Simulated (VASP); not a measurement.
# Ca2Hg2Bi (P1) in VASP: notebook

Ca2Hg2Bi is run at these levels: PBEsol; tasks: single point.

Program: VASP 6.6.1. These are calculated values, not measurements. Logs are shortened: lines on timing, memory, paths and dates and some standing lists are left out, and cuts for length are marked.

### Step 1. The cell of the first run

The typed cell holds 5 atoms: a = 4.919 Å, b = 4.956 Å, c = 7.420 Å, α = 88.80°, β = 91.43°, γ = 120.11°.

### Step 2. Single point, PBEsol

INCAR

```
SYSTEM = Ca2Hg2Bi
ALGO = Normal
EDIFF = 1E-6
ENCUT = 400
GGA = PS
GGA_COMPAT = .False.
ISIF = 2
ISMEAR = -1
LASPH = .True.
LCHARG = .False.
LREAL = .False.
LWAVE = .False.
NBANDS = 38
NELM = 120
PREC = Accurate
SIGMA = 0.1
```

KPOINTS

```
k-points
0
Gamma
  4 4 2
  0 0 0
```

POSCAR

```
Ca2Hg2Bi
1.0
    4.9183370000     -0.0154460000     -0.0615880000
   -2.4725450000      4.2947950000      0.0519300000
   -0.0924260000      0.0366260000      7.4192290000
Hg Ca Bi
2 2 1
Direct
    0.3124517583      0.6665109113      0.2541473470
    0.6791951885      0.3252127318      0.7382415310
    0.0168752096      0.0375439949      0.9808576674
    0.9794640805      1.0021800124      0.4994292568
    0.6782688541      0.3385936889      0.2718030474
```

Potentials or basis: VASP PAW PBE potentials, release 64 (Hg, Ca_sv, Bi_d).

Run with:

```console
> cat potpaw_PBE.64/Hg/POTCAR potpaw_PBE.64/Ca_sv/POTCAR potpaw_PBE.64/Bi_d/POTCAR > POTCAR
> mpirun -np 1 vasp_std > vasp.out
```

OUTCAR:

```text
SYSTEM = Ca2Hg2Bi
   EDIFF = 1E-6
   ENCUT = 400
   GGA = PS
   ISIF = 2
   ISMEAR = -1
   LASPH = .True.
   LREAL = .False.
   NELM = 120
   PREC = Accurate

 ion  position               nearest neighbor table
   1  0.312  0.667  0.254-   5 2.70   5 2.89   5 2.97   4 3.35   4 3.36   3 3.39   4 3.43   3 3.46

   2  0.679  0.325  0.738-   3 3.19   4 3.24   3 3.38   4 3.39   4 3.44   5 3.46
   3  0.017  0.038  0.981-   2 3.19   2 3.38   1 3.39   1 3.46   5 3.52   5 3.53
   4  0.979  0.002  0.499-   5 3.17   2 3.24   5 3.33   1 3.35   1 3.36   2 3.39   1 3.43   2 3.44
                             5 3.45
   5  0.678  0.339  0.272-   1 2.70   1 2.89   1 2.97   4 3.17   4 3.33   4 3.45   2 3.46   3 3.52
                             3 3.53

  LATTYP: Found a triclinic cell.
 ALAT       =     4.9187468431
 B/A-ratio  =     1.0020799409
 C/A-ratio  =     1.5084929792
 COS(alpha) =     0.0038546521
 COS(beta)  =     0.0249909246
 COS(gamma) =     0.4934635982

  Lattice vectors:

 A1 = (  -4.9183370000,   0.0154460000,   0.0615880000)
 A2 = (  -2.4457920000,  -4.2793490000,   0.0096580000)
 A3 = (  -0.0924260000,   0.0366260000,   7.4192290000)

Analysis of symmetry for initial positions (statically):
=====================================================================
 Subroutine PRICEL returns:
 Original cell was already a primitive cell.

 Routine SETGRP: Setting up the symmetry group for a
 triclinic supercell.

 Subroutine GETGRP returns: Found  1 space group operations
 (whereof  1 operations were pure point group operations)
 out of a pool of  2 trial point group operations.

The static configuration has the point symmetry C_1 .

Analysis of symmetry for dynamics (positions and initial velocities):
=====================================================================
 Subroutine PRICEL returns:
 Original cell was already a primitive cell.

 Routine SETGRP: Setting up the symmetry group for a
 triclinic supercell.

 Subroutine GETGRP returns: Found  1 space group operations
 (whereof  1 operations were pure point group operations)
 out of a pool of  2 trial point group operations.

The dynamic configuration has the point symmetry C_1 .

 Subroutine INISYM returns: Found  1 space group operations
 (whereof  1 operations are pure point group operations),
 and found     1 'primitive' translations

----------------------------------------------------------------------------------------

                                     Primitive cell

  volume of cell :     156.4067

  direct lattice vectors                    reciprocal lattice vectors
     4.918337000 -0.015446000 -0.061588000     0.203713527  0.117255686  0.001958939
    -2.472545000  4.294795000  0.051930000     0.000718266  0.233267311 -0.001142607
    -0.092426000  0.036626000  7.419229000     0.001686025 -0.000659372  0.134809154

  length of vectors
     4.918746843  4.955949918  7.419895079     0.235057301  0.233271215  0.134821309

  position of ions in fractional coordinates (direct lattice)
     0.312451758  0.666510911  0.254147347
     0.679195189  0.325212732  0.738241531
     0.016875210  0.037543995  0.980857667
     0.979464081  0.002180012  0.499429257
     0.678268854  0.338593689  0.271803047

  ion indices of the primitive-cell ions
   primitive index   ion index
                 1           1
                 2           2
                 3           3
                 4           4
                 5           5

----------------------------------------------------------------------------------------

 KPOINTS: k-points

Automatic generation of k-mesh.
 Grid dimensions read from file:
 generate k-points for:    4    4    2

 Generating k-lattice:

  Cartesian coordinates                     Fractional coordinates (reciprocal lattice)
     0.050928382  0.029313922  0.000489735     0.250000000 -0.000000000  0.000000000
     0.000179567  0.058316828 -0.000285652    -0.000000000  0.250000000 -0.000000000
     0.000843013 -0.000329686  0.067404577     0.000000000 -0.000000000  0.500000000

  Length of vectors
     0.058764325  0.058317804  0.067410655

  Shift w.r.t. Gamma in fractional coordinates (k-lattice)
     0.000000000  0.000000000  0.000000000

 Subroutine IBZKPT returns following result:
 ===========================================

 Found     20 irreducible k-points:

 Following reciprocal coordinates:
            Coordinates               Weight
  0.000000  0.000000  0.000000      1.000000
  0.250000 -0.000000  0.000000      2.000000
  0.500000 -0.000000  0.000000      1.000000
  0.000000  0.250000  0.000000      2.000000
  0.250000  0.250000 -0.000000      2.000000
  0.500000  0.250000 -0.000000      2.000000
[... 12 lines left out ...]
  0.250000  0.500000  0.500000      2.000000
  0.500000  0.500000  0.500000      1.000000
   k-points           NKPTS =     20   k-points in BZ     NKDIM =     20   number of bands    NBANDS=     38
   number of dos      NEDOS =    301   number of ions     NIONS =      5
   total plane-waves  NPLWV =  49152
   dimension x,y,z NGX =    32 NGY =   32 NGZ =   48
   dimension x,y,z NGXF=    64 NGYF=   64 NGZF=   96
   ions per type =               2   2   1
   NGX,Y,Z   is equivalent  to a cutoff of  10.82, 10.73, 10.75 a.u.
   NGXF,Y,Z  is equivalent  to a cutoff of  21.63, 21.47, 21.51 a.u.
 SYSTEM =  Ca2Hg2Bi
   PREC   = accura    normal or accurate (medium, high low for compatibility)
   ISTART =      0    job   : 0-new  1-cont  2-samecut
   ICHARG =      2    charge: 1-file 2-atom 10-const
   ISPIN  =      1    spin polarized calculation?
   LNONCOLLINEAR =      F non collinear calculations
   LSORBIT =      F    spin-orbit coupling
   LASPH  =      T    aspherical Exc in radial PAW
   ENCUT  =  400.0 eV  29.40 Ry    5.42 a.u.   8.02  8.08 12.10*2*pi/ulx,y,z
   NELM   =    120;   NELMIN=  2; NELMDL= -5     # of ELM steps
   EDIFF  = 0.1E-05   stopping-criterion for ELM
   LREAL  =      F    real-space projection
   EDIFFG = 0.1E-04   stopping-criterion for IOM
   NSW    =      0    number of steps for IOM
   IBRION =     -1    ionic relax: 0-MD 1-quasi-New 2-CG
   NFREE  =      0    steps in history (QN), initial steepest desc. (CG)
   ISIF   =      2    stress and relaxation
   ISYM   =      2    0-nonsym 1-usesym 2-fastsym
   POTIM  = 0.5000    time-step for ionic-motion
   TEBEG  =    0.0;   TEEND  =   0.0 temperature during run
   PSTRESS=    0.0 pullay stress
   NELECT =      59.0000    total number of electrons
   NUPDOWN=      -1.0000    fix difference up-down
   EMIN   =  10.00;   EMAX   =-10.00  energy-range for DOS
   EFERMI =   0.00;   METHOD = LEGACY
   ISMEAR =    -1;   SIGMA  =   0.10  broadening in eV -4-tet -1-fermi 0-gaus
   EFERMI_NEDOS =   21; number of points for ismear=-14 and -15
   IALGO  =     38    algorithm
   IMIX   =      4    mixing-type and parameters
     AMIX     =   0.40;   BMIX     =  1.00
     AMIX_MAG =   1.60;   BMIX_MAG =  1.00
  volume/ion in A,a.u.               =      31.28       211.10
  Fermi-wavevector in a.u.,A,eV,Ry     =   1.182879  2.235317 19.037312  1.399203
  Thomas-Fermi vector in A             =   2.319125
   LORBIT       =      0    0 simple, 1 ext, 2 COOP (PROOUT), +10 PAW based schemes
   GGA     = PS    functional components
   LHFCALC =     F    Hartree Fock is set to
   AEXX    =    0.0000 exact exchange contribution
   IVDW    =     0    specifies the selected vdW correction
   LEPSILON=     F    determine dielectric tensor
   LRPA    =     F    only Hartree local field effects (RPA)
 non-spin polarized calculation
  energy-cutoff  :      400.00
  volume of cell :      156.41
 maximum number of plane-waves:      2866
   NGX = 17   NGY = 17   NGZ = 25

 number of electron      59.0000000 magnetization

 Free energy of the ion-electron system (eV)
  ---------------------------------------------------
  ext. energy  EPLUGINS =         0.00000000
  ---------------------------------------------------
  free energy    TOTEN  =       -11.18154179 eV

  energy without entropy =      -11.08610933  energy(sigma->0) =      -11.13382556

 E-fermi :   3.4481     XC(G=0):  -9.2952

 val. band max:        3.4458948072   @ k =   0.5000   0.2500   0.5000
 cond. band min:       3.4715675486   @ k =   0.2500   0.2500   0.5000
 fundamental gap:      0.0256727414
 Fermi energy:         3.4481426573

 k-point     1 :       0.0000    0.0000    0.0000
  band No.  band energies     occupation
      1     -38.4041      2.00000
      2     -38.1200      2.00000
      3     -19.4893      2.00000
      4     -19.4878      2.00000
      5     -19.4804      2.00000
      6     -19.3211      2.00000
[... 30 lines left out ...]
     37       6.5758      0.00000
     38       6.7567      0.00000

 k-point     2 :       0.2500   -0.0000    0.0000
  band No.  band energies     occupation
      1     -38.4039      2.00000
      2     -38.1199      2.00000
      3     -19.4923      2.00000
      4     -19.4888      2.00000
      5     -19.4811      2.00000
      6     -19.3184      2.00000
[... 30 lines left out ...]
     37       6.3999      0.00000
     38       6.7994      0.00000

 k-point     3 :       0.5000   -0.0000    0.0000
  band No.  band energies     occupation
      1     -38.4038      2.00000
      2     -38.1197      2.00000
      3     -19.4932      2.00000
      4     -19.4906      2.00000
      5     -19.4838      2.00000
      6     -19.3146      2.00000
[... 30 lines left out ...]
     37       6.5127      0.00000
     38       6.6210      0.00000

 k-point     4 :       0.0000    0.2500    0.0000
  band No.  band energies     occupation
      1     -38.4039      2.00000
      2     -38.1199      2.00000
      3     -19.4923      2.00000
      4     -19.4886      2.00000
      5     -19.4816      2.00000
      6     -19.3141      2.00000
[... 30 lines left out ...]
     37       6.4432      0.00000
     38       6.8358      0.00000
[... 539 lines left out ...]
      4     -19.4894      2.00000
      5     -19.4673      2.00000
      6     -19.3072      2.00000
[... 30 lines left out ...]
     37       6.4196      0.00000
     38       6.5060      0.00000

 k-point    19 :       0.2500    0.5000    0.5000
  band No.  band energies     occupation
      1     -38.4037      2.00000
      2     -38.1198      2.00000
      3     -19.4933      2.00000
      4     -19.4890      2.00000
      5     -19.4673      2.00000
      6     -19.3062      2.00000
[... 30 lines left out ...]
     37       6.4076      0.00000
     38       6.6782      0.00000

 k-point    20 :       0.5000    0.5000    0.5000
  band No.  band energies     occupation
      1     -38.4037      2.00000
      2     -38.1198      2.00000
      3     -19.4924      2.00000
      4     -19.4900      2.00000
      5     -19.4672      2.00000
      6     -19.3017      2.00000
[... 30 lines left out ...]
     37       6.3943      0.00000
     38       6.5200      0.00000

------------------------ aborting loop because EDIFF is reached ----------------------------------------

  FORCE on cell =-STRESS in cart. coord.  units (eV):
  Direction    XX          YY          ZZ          XY          YZ          ZX
  --------------------------------------------------------------------------------------
  -------------------------------------------------------------------------------------
  Total        2.6134234      1.3137972      1.2117495      0.9466121     -0.0653252      0.2900468
  in kB       26.7710207     13.4580921     12.4127499      9.6967727     -0.6691694      2.9711412
  external PRESSURE =      17.5472876 kB  Pullay stress =       0.0000000 kB

 VOLUME and BASIS-vectors are now :
 -----------------------------------------------------------------------------
  energy-cutoff  :      400.00
  volume of cell :      156.41
      direct lattice vectors                 reciprocal lattice vectors
     4.918337000 -0.015446000 -0.061588000     0.203713527  0.117255686  0.001958939
    -2.472545000  4.294795000  0.051930000     0.000718266  0.233267311 -0.001142607
    -0.092426000  0.036626000  7.419229000     0.001686025 -0.000659372  0.134809154

 POSITION                                       TOTAL-FORCE (eV/Angst)
 -----------------------------------------------------------------------------------
     -0.13473      2.86701      1.90095         0.965904      0.427465     -0.161063
      2.46818      1.41327      5.45224        -0.135852      0.098878     -0.030690
     -0.10049      0.19691      7.27812         0.060422     -0.136733      0.300237
      4.76578      0.01253      3.64517         0.283632     -0.121778      0.226551
      2.47365      1.45367      1.99238        -1.174106     -0.267832     -0.335035
 -----------------------------------------------------------------------------------
    total drift:                               -0.000476      0.000446     -0.000112

  FREE ENERGIE OF THE ION-ELECTRON SYSTEM (eV)
  ---------------------------------------------------
  free  energy   TOTEN  =       -11.1815417932 eV

  energy  without entropy=      -11.0861093287  energy(sigma->0) =      -11.13382556
```

Run time: 2.1 min. Hardware: 1 thread of Intel Xeon (Emerald Rapids), shared host; peak memory 0.25 GiB.

What came out:

```
Free energy            : -11.1815 eV
Pressure               : 1.8 GPa
Largest force          : 1.250 eV/Å
Band gap on the k mesh : zero (an odd number of electrons rules out a gap without spin polarisation)
```

Forces in eV/Å, atoms in the order of the input:
```
Hg   0.966  0.427 -0.161
Hg  -0.136  0.099 -0.031
Ca   0.060 -0.137  0.300
Ca   0.284 -0.122  0.227
Bi  -1.174 -0.268 -0.335
```

Caveat: the k points lie up to 0.42 Å⁻¹ apart, too coarse for converged energies and pressures of a metal; the PAW data sets were made with another functional, which shifts forces and pressure a little; spin-orbit coupling is left out, which moves the levels of the heavy elements.

### Step 3. Single point, PBEsol

INCAR

```
SYSTEM = Ca2Hg2Bi
PREC = Accurate
ENCUT = 400
EDIFF = 1E-6
ISMEAR = -1
SIGMA = 0.1
LREAL = .FALSE.
LASPH = .TRUE.
NELM = 120
ALGO = Normal
ISIF = 2
LWAVE = .FALSE.
LCHARG = .FALSE.
GGA = PS
NBANDS = 38
GGA_COMPAT = .FALSE.
```

KPOINTS

```
Automatic mesh
0
G
  4 4 2
  0 0 0
```

POSCAR

```
Ca2Hg2Bi
1.0
    4.9183370000     -0.0154460000     -0.0615880000
   -2.4725450000      4.2947950000      0.0519300000
   -0.0924260000      0.0366260000      7.4192290000
Hg Ca Bi
2 2 1
Direct
    0.3140182195      0.6634058675      0.2482696096
    0.6875336787      0.3220292406      0.7390944323
   -0.0023419123      0.0306701864      0.9763191113
    0.9733864931      1.0058281089      0.5151639441
    0.6736126228      0.3452482719      0.2744790209
```

Potentials or basis: VASP PAW PBE potentials, release 64 (Hg, Ca_sv, Bi_d).

Run with:

```console
> cat potpaw_PBE.64/Hg/POTCAR potpaw_PBE.64/Ca_sv/POTCAR potpaw_PBE.64/Bi_d/POTCAR > POTCAR
> mpirun -np 1 vasp_std > vasp.out
```

Wall time 2.1 min (1 thread of Intel Xeon (Emerald Rapids), shared host); peak memory 0.25 GiB.

Results (log left out):

```yaml
Free_energy: -11.1680 eV
Pressure: 1.5 GPa
Largest_force: 0.916 eV/Å
Band_gap_on_the_k_mesh: zero (an odd number of electrons rules out a gap without spin polarisation)
```

Forces on the atoms (eV/Å):
```
Hg   0.597  0.517 -0.204
Hg  -0.339  0.187 -0.012
Ca   0.192 -0.162  0.688
Ca   0.357 -0.159 -0.270
Bi  -0.807 -0.383 -0.202
```

Stress tensor (GPa, compression positive):
```
 2.53  0.27  0.22
 0.27  0.49 -0.07
 0.22 -0.07  1.46
```

Levels at points of the mesh, in eV from the Fermi level:
| k point | band 26 | band 27 | band 28 | band 29 | band 30 | band 31 | band 32 | band 33 | band 34 | band 35 |
| --- | --- | --- | --- | --- | --- | --- | --- | --- | --- | --- |
| (0.00, 0.00, 0.00) | -3.70 | -2.41 | -1.23 | -0.99 | 0.92 | 1.10 | 1.36 | 2.32 | 2.50 | 2.55 |
| (0.50, 0.00, 0.00) | -4.49 | -2.54 | -2.19 | -1.13 | -0.22 | 0.12 | 0.85 | 1.99 | 2.77 | 2.88 |
| (0.00, 0.50, 0.00) | -4.49 | -2.46 | -2.28 | -1.18 | -0.30 | 0.15 | 0.91 | 1.95 | 2.78 | 2.88 |
| (0.50, 0.50, 0.00) | -4.53 | -2.45 | -2.25 | -1.23 | -0.24 | 0.14 | 1.00 | 1.94 | 2.73 | 2.78 |
| (0.00, 0.00, 0.50) | -2.70 | -1.40 | -1.09 | -0.87 | 0.06 | 1.17 | 1.24 | 1.46 | 1.79 | 2.25 |
| (0.50, 0.00, 0.50) | -4.83 | -2.52 | -1.61 | -0.79 | -0.18 | 0.72 | 0.94 | 1.16 | 2.74 | 2.88 |
| (0.00, 0.50, 0.50) | -4.85 | -2.43 | -1.63 | -0.88 | -0.33 | 0.75 | 0.93 | 1.20 | 2.72 | 2.85 |
| (0.50, 0.50, 0.50) | -4.84 | -2.42 | -1.62 | -0.96 | -0.31 | 0.77 | 1.04 | 1.14 | 2.71 | 2.75 |

Caveat: the k points lie up to 0.42 Å⁻¹ apart, too coarse for converged energies and pressures of a metal; the PAW data sets were made with another functional, which shifts forces and pressure a little; spin-orbit coupling is left out, which moves the levels of the heavy elements.

### Step 4. Single point, PBEsol

INCAR

```
  PREC = Accurate
  ENCUT = 400
  EDIFF = 1E-6
  ISMEAR = -1
  SIGMA = 0.1
  LREAL = F
  LASPH = T
  NELM = 120
  ALGO = Normal
  ISIF = 2
  LWAVE = F
  LCHARG = F
  GGA = PS
  NBANDS = 38
  GGA_COMPAT = F
```

KPOINTS

```
Automatic mesh
0
Gamma
  4 4 2
```

POSCAR

```
Ca2Hg2Bi
1.0
    4.9183370000     -0.0154460000     -0.0615880000
   -2.4725450000      4.2947950000      0.0519300000
   -0.0924260000      0.0366260000      7.4192290000
Hg Ca Bi
2 2 1
Direct
    0.3169713103      0.6615155825      0.2425905879
    0.6948901409      0.3194324742      0.7398645824
   -0.0193315708      0.0226931198      0.9759489771
    0.9699814656      1.0076956200      0.5283466227
    0.6676282354      0.3507269945      0.2767335575
```

Run with:

```console
> cat potpaw_PBE.64/Hg/POTCAR potpaw_PBE.64/Ca_sv/POTCAR potpaw_PBE.64/Bi_d/POTCAR > POTCAR
> mpirun -np 1 vasp_std > vasp.out
```

Run time: 78 s. Hardware: 1 thread of Intel Xeon (Emerald Rapids), shared host; peak memory 0.25 GiB.

The run converged. Its results:

```yaml
Free_energy: -11.1044 eV
Pressure: 1.4 GPa
Largest_force: 1.024 eV/Å
Band_gap_on_the_k_mesh: zero (an odd number of electrons rules out a gap without spin polarisation)
```

Forces in eV/Å, atoms in the order of the input:
```
Hg   0.163  0.554 -0.257
Hg  -0.553  0.296  0.025
Ca   0.295 -0.186  0.962
Ca   0.453 -0.198 -0.674
Bi  -0.359 -0.466 -0.056
```

Stress tensor (GPa, compression positive):
```
 2.56 -0.66  0.09
-0.66 -0.07 -0.07
 0.09 -0.07  1.86
```

Levels at points of the mesh, in eV from the Fermi level:
```
           k point  band 28  band 29  band 30  band 31  band 32  band 33
(0.00, 0.00, 0.00)    -1.16    -0.94     0.89     1.10     1.33     2.28
(0.50, 0.00, 0.00)    -2.21    -1.14    -0.29     0.16     0.77     1.99
(0.00, 0.50, 0.00)    -2.30    -1.19    -0.34     0.18     0.88     1.95
(0.50, 0.50, 0.00)    -2.21    -1.23    -0.17     0.15     0.97     1.94
(0.00, 0.00, 0.50)    -1.04    -0.79     0.03     1.10     1.17     1.54
(0.50, 0.00, 0.50)    -1.64    -0.84    -0.18     0.66     0.92     1.18
(0.00, 0.50, 0.50)    -1.69    -0.95    -0.32     0.68     0.95     1.30
(0.50, 0.50, 0.50)    -1.68    -0.96    -0.16     0.74     1.00     1.18
```

Caveat: the k points lie up to 0.42 Å⁻¹ apart, too coarse for converged energies and pressures of a metal; the PAW data sets were made with another functional, which shifts forces and pressure a little; spin-orbit coupling is left out, which moves the levels of the heavy elements.

### Step 5. Summary

```csv
cell,gap on the mesh (eV),pressure (GPa),largest force (eV/Å)
"as given, atomic positions A",none,1.8,1.25
"as given, atomic positions B",none,1.5,0.92
"as given, atomic positions C",none,1.4,1.02
```

Alike in all rows: task single point; level PBEsol; potentials or basis VASP PAW PBE potentials, release 64 (Hg, Ca_sv, Bi_d); no spin polarisation; k mesh 4 × 4 × 2; cutoff (eV) 400; smearing fermi-dirac 0.1 eV.

Caveats: all runs use coarse meshes; the PAW data sets were made with another functional, which shifts forces and pressure a little; spin-orbit coupling is left out, which moves the levels of the heavy elements.

Total energies depend on the potentials used, so only differences within one code and one set of settings carry meaning.

The gap in the log of VASP goes by the Fermi energy; the results here count the filled bands.